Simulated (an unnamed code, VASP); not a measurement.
## One calculation of TeAu, two programs

INCAR

```
SYSTEM = TeAu
ALGO = Normal
EDIFF = 1E-6
ENCUT = 520
GGA = PE
ISIF = 2
ISMEAR = 0
LASPH = .True.
LCHARG = .False.
LREAL = .False.
LWAVE = .False.
NBANDS = 44
NELM = 80
PREC = Accurate
SIGMA = 0.2
```

Contents of KPOINTS:

```
k-points
0
Gamma
  6 4 4
  0 0 0
```

File POSCAR:

```
TeAu
1.0
    3.1363719541      3.1363719541      0.0000000000
    3.1363719541     -3.1363719541      6.2727439081
    3.1363719541     -3.1363719541     -6.2727439081
Te Au
4 4
Direct
    0.5000000000      0.0000000000      0.5000000000
    0.0000000000      0.5000000000      0.5000000000
    0.0000000000      0.0000000000      1.0000000000
    0.5000000000      0.5000000000      1.0000000000
    0.5000000000      0.3750000000      0.6250000000
    0.0000000000      0.8750000000      0.6250000000
    0.0000000000      0.3750000000      0.1250000000
    0.5000000000      0.8750000000      0.1250000000
```

Input for the unnamed code:

```yaml
crystal:
  lattice:
    - [3.1363719541, 3.1363719541, 0.0]
    - [3.1363719541, -3.1363719541, 6.2727439081]
    - [3.1363719541, -3.1363719541, -6.2727439081]
  atoms:
    - { symbol: Te, position: [0.5, 0.0, 0.5] }
    - { symbol: Te, position: [0.0, 0.5, 0.5] }
    - { symbol: Te, position: [0.0, 0.0, 1.0] }
    - { symbol: Te, position: [0.5, 0.5, 1.0] }
    - { symbol: Au, position: [0.5, 0.375, 0.625] }
    - { symbol: Au, position: [0.0, 0.875, 0.625] }
    - { symbol: Au, position: [0.0, 0.375, 0.125] }
    - { symbol: Au, position: [0.5, 0.875, 0.125] }
basis:
  ecutwfc: 420
kpoints:
  mp_grid: { grid: [6, 4, 4] }
hamiltonian:
  xc: pbe
scf:
  occupations: { method: gaussian, width: 0.2 }
  lower_state_search: "off"
output:
  forces: true
  stress: true
  eigenvalues: true
```

Alike in both runs: task single point; functional PBE; k mesh 6 × 4 × 4; occupations gaussian, width 0.2 eV; no spin polarisation.

|  | VASP | unnamed code |
| --- | --- | --- |
| version | VASP 6.6.1 | unnamed code |
| potentials or method | VASP PAW PBE potentials, release 64 (Te, Au) | scalar-relativistic, plane waves, PAW |
| plane-wave cutoff (eV) | 520 | 420 |
| valence electrons in the cell | 68 | 140 |

|  | VASP | unnamed code | unnamed code less VASP |
| --- | --- | --- | --- |
| gap on the k mesh at the Fermi level (eV) | none | none | - |
| pressure (GPa) | -0.1 | 0.1 | +0.17 |
| rms of the force components (eV/Å) | 0.011 | 0.011 | 0.0000 |

A gap of «none» marks a metal or a gap that the smearing closes. The two sets of potentials don't hold the same shells in valence.

The runs have no spin-orbit coupling, so splittings on Au, Te are missing.

Run times:

|  | unnamed code | VASP |
| --- | --- | --- |
| wall time | 26 s | not given |
| run on | 1 thread | 1 core |
| processor | Intel Xeon Platinum 8488C (Sapphire Rapids) | Intel Xeon 6975P-C (Granite Rapids) |
| launch command | `dft run input.yaml --threads 1 --pin off --max-ram 2048MiB --backend cpu --events-out ev --progress --plain --runs-dir out` | `mpirun -np 1 vasp_std > vasp.out` |

Each time is that of a single run on a host shared with other jobs, which can slow it. A run may also have computed things that aren't shown. The unnamed code was a development build.
